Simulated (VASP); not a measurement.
Computed with PBE GGA with D3 dispersion (Becke-Johnson damping), VASP's PBE PAW potentials (set 64) (plane waves; VASP 6.6.1).

VASP ran on this input.

**POSCAR**
```
PtTe2 monolayer
1
    3.9845624400    -0.0000000000     0.0000000000
   -1.9922812200     3.4507319204    -0.0000000000
    0.0000000000    -0.0000000000    19.0795724096
Te Pt
2 1
Direct
  0.6666670000   0.3333330000   0.4266080572
  0.3333330000   0.6666670000   0.5733919428
  0.0000000000   1.0000000000   0.5000000000
```

**KPOINTS**
```
Automatic mesh
0
Gamma
6 6 1
0 0 0
```

### INCAR
```
! general
SYSTEM  = PtTe2 monolayer
PREC    = Accurate
ENCUT   = 400
LREAL   = .FALSE.
LASPH   = .TRUE.

! electronic loop
EDIFF   = 1E-6
NELM    = 100
ALGO    = Normal
LMAXMIX = 6

! smearing
ISMEAR  = 0
SIGMA   = 0.05

! functional
GGA     = PE
IVDW    = 12

! ions
IBRION  = 2
NSW     = 60
ISIF    = 4
EDIFFG  = -0.02

! output
LWAVE   = .FALSE.
LCHARG  = .FALSE.
```

POTCAR, in this order: Te Pt (PBE.64 set). Program: vasp_std.

Output

### OUTCAR
```
 ion  position               nearest neighbor table
   1  0.667  0.333  0.427-   3 2.69   3 2.69   3 2.69   2 3.62   2 3.62   2 3.62
   2  0.333  0.667  0.573-   3 2.69   3 2.69   3 2.69   1 3.62   1 3.62   1 3.62
   3  0.000  0.000  0.500-   1 2.69   2 2.69   2 2.69   1 2.69   1 2.69   2 2.69
  LATTYP: Found a hexagonal cell.
 ALAT       =     3.9845624400
 C/A-ratio  =     4.7883733024
 Subroutine PRICEL returns:
 Original cell was already a primitive cell.
 Subroutine GETGRP returns: Found 12 space group operations
The static configuration has the point symmetry D_3d.
The dynamic configuration has the point symmetry D_3d.
 Subroutine INISYM returns: Found 12 space group operations
 Subroutine IBZKPT returns following result:
 Found      7 irreducible k-points:

 Following reciprocal coordinates:
            Coordinates               Weight
  0.000000  0.000000  0.000000      1.000000
  0.166667 -0.000000  0.000000      6.000000
  0.333333 -0.000000  0.000000      6.000000
  0.500000  0.000000  0.000000      3.000000
  0.166667  0.166667  0.000000      6.000000
  0.333333  0.166667  0.000000     12.000000
  0.333333  0.333333  0.000000      2.000000
...
```

### OSZICAR
```
       N       E                     dE             d eps       ncg     rms          rms(c)
DAV:   1     0.144704250294E+03    0.14470E+03   -0.65515E+03   210   0.879E+02
DAV:   2     0.116528154100E+01   -0.14354E+03   -0.13894E+03   310   0.164E+02
DAV:   3    -0.136477013648E+02   -0.14813E+02   -0.14754E+02   273   0.615E+01
DAV:   4    -0.139718071431E+02   -0.32411E+00   -0.32364E+00   335   0.106E+01
DAV:   5    -0.139771552468E+02   -0.53481E-02   -0.53481E-02   329   0.135E+00    0.118E+01
DAV:   6    -0.136211339424E+02    0.35602E+00   -0.28885E+00   217   0.159E+01    0.732E+00
DAV:   7    -0.135229957679E+02    0.98138E-01   -0.93594E-01   245   0.957E+00    0.300E+00
DAV:   8    -0.134742459314E+02    0.48750E-01   -0.10043E-01   280   0.324E+00    0.839E-01
DAV:   9    -0.134709425073E+02    0.33034E-02   -0.36292E-02   287   0.165E+00    0.300E-01
DAV:  10    -0.134709232252E+02    0.19282E-04   -0.26307E-03   294   0.428E-01    0.226E-01
DAV:  11    -0.134709549512E+02   -0.31726E-04   -0.10163E-04   295   0.690E-02    0.103E-01
DAV:  12    -0.134709483287E+02    0.66225E-05   -0.52777E-05   266   0.673E-02    0.487E-02
DAV:  13    -0.134709929129E+02   -0.44584E-04   -0.30995E-05   231   0.289E-02    0.296E-02
DAV:  14    -0.134710062426E+02   -0.13330E-04   -0.40023E-06   280   0.159E-02    0.209E-02
DAV:  15    -0.134710293534E+02   -0.23111E-04   -0.40270E-06   227   0.124E-02    0.133E-02
DAV:  16    -0.134710517009E+02   -0.22348E-04   -0.59609E-06   214   0.935E-03    0.480E-03
DAV:  17    -0.134710542650E+02   -0.25641E-05   -0.66183E-07   224   0.558E-03    0.381E-03
DAV:  18    -0.134710572723E+02   -0.30073E-05   -0.31481E-07   203   0.285E-03    0.113E-03
DAV:  19    -0.134710593199E+02   -0.20476E-05   -0.12015E-07   203   0.125E-03    0.826E-04
DAV:  20    -0.134710618197E+02   -0.24998E-05   -0.96326E-08   182   0.244E-03    0.769E-04
DAV:  21    -0.134710627984E+02   -0.97873E-06   -0.19893E-08   196   0.671E-04
   1 F= -.14505014E+02 E0= -.14505014E+02  d E =-.145050E+02
       N       E                     dE             d eps       ncg     rms          rms(c)
DAV:   1    -0.134702967958E+02    0.76502E-03   -0.27161E-02   245   0.112E+00    0.205E-01
DAV:   2    -0.134699008638E+02    0.39593E-03   -0.12004E-03   245   0.269E-01    0.737E-02
DAV:   3    -0.134698113917E+02    0.89472E-04   -0.13190E-04   273   0.924E-02    0.437E-02
DAV:   4    -0.134697618580E+02    0.49534E-04   -0.74367E-05   273   0.510E-02    0.365E-02
DAV:   5    -0.134697456285E+02    0.16229E-04   -0.24733E-05   287   0.290E-02    0.103E-02
DAV:   6    -0.134697442898E+02    0.13388E-05   -0.24868E-06   224   0.852E-03    0.277E-03
DAV:   7    -0.134697467473E+02   -0.24576E-05   -0.10516E-06   182   0.468E-03    0.110E-03
DAV:   8    -0.134697516414E+02   -0.48941E-05   -0.93468E-07   175   0.373E-03    0.104E-03
DAV:   9    -0.134697540365E+02   -0.23952E-05   -0.25701E-07   217   0.191E-03    0.452E-04
DAV:  10    -0.134697551302E+02   -0.10936E-05   -0.14608E-07   189   0.129E-03    0.247E-04
DAV:  11    -0.134697557741E+02   -0.64387E-06   -0.95803E-08   203   0.795E-04
   2 F= -.14505271E+02 E0= -.14505271E+02  d E =-.256428E-03
       N       E                     dE             d eps       ncg     rms          rms(c)
DAV:   1    -0.134687778011E+02    0.97733E-03   -0.63088E-02   245   0.170E+00    0.313E-01
DAV:   2    -0.134678583779E+02    0.91942E-03   -0.27956E-03   238   0.410E-01    0.113E-01
DAV:   3    -0.134676521291E+02    0.20625E-03   -0.30473E-04   273   0.140E-01    0.670E-02
DAV:   4    -0.134675379280E+02    0.11420E-03   -0.17248E-04   273   0.776E-02    0.556E-02
DAV:   5    -0.134675012892E+02    0.36639E-04   -0.57137E-05   287   0.438E-02    0.159E-02
DAV:   6    -0.134674978234E+02    0.34658E-05   -0.60532E-06   280   0.130E-02    0.451E-03
DAV:   7    -0.134675023510E+02   -0.45276E-05   -0.20338E-06   197   0.608E-03    0.176E-03
DAV:   8    -0.134675112361E+02   -0.88850E-05   -0.14496E-06   183   0.474E-03    0.165E-03
DAV:   9    -0.134675179072E+02   -0.66711E-05   -0.12027E-06   211   0.339E-03    0.546E-04
DAV:  10    -0.134675199301E+02   -0.20228E-05   -0.19352E-07   182   0.139E-03    0.318E-04
DAV:  11    -0.134675210090E+02   -0.10790E-05   -0.18385E-07   210   0.949E-04    0.264E-04
DAV:  12    -0.134675215563E+02   -0.54729E-06   -0.14056E-08   210   0.453E-04
   3 F= -.14505420E+02 E0= -.14505420E+02  d E =-.405653E-03
```

OUTCAR:
```
------------------------ aborting loop because EDIFF is reached ----------------------------------------
 Edisp (eV)   -1.03790
  FORCE on cell =-STRESS in cart. coord.  units (eV):
  Direction    XX          YY          ZZ          XY          YZ          ZX
  --------------------------------------------------------------------------------------
  Total      -0.06928    -0.06928    -0.07442     0.00000     0.00000     0.00000
  in kB      -0.42309    -0.42309    -0.45450     0.00000     0.00000     0.00000
  external pressure =       -0.43 kB  Pullay stress =        0.00 kB
  volume of cell :      262.34
      direct lattice vectors                 reciprocal lattice vectors
     3.975335002  0.000000000 -0.000000000     0.251551127  0.145233126  0.000000000
    -1.987667501  3.442740732  0.000000000     0.000000000  0.290466253  0.000000000
     0.000000000  0.000000000 19.168249124     0.000000000 -0.000000000  0.052169606
  FREE ENERGIE OF THE ION-ELECTRON SYSTEM (eV)
  ---------------------------------------------------
  free  energy   TOTEN  =       -14.5054200784 eV

  energy  without entropy=      -14.5054200784  energy(sigma->0) =      -14.50542008

 reached required accuracy - stopping structural energy minimisation
```
(Selected blocks of OUTCAR.)

**CONTCAR**
```
PtTe2 monolayer
   1.00000000000000
     3.9753350021474145    0.0000000000000000   -0.0000000000000000
    -1.9876675010737073    3.4427407323206407    0.0000000000000000
     0.0000000000000000    0.0000000000000000   19.1682491237457207
  Te              Pt
     2     1
Direct
     0.6666669999999968    0.3333330000000032    0.4266451286627341
     0.3333330000000032    0.6666669999999968    0.5733548713372658
     0.0000000000000000    0.0000000000000000    0.5000000000000000
```

The cell holds a wide vacuum, so values per volume refer to the whole cell.

The cell is a sheet with vacuum, built from a generated structure.
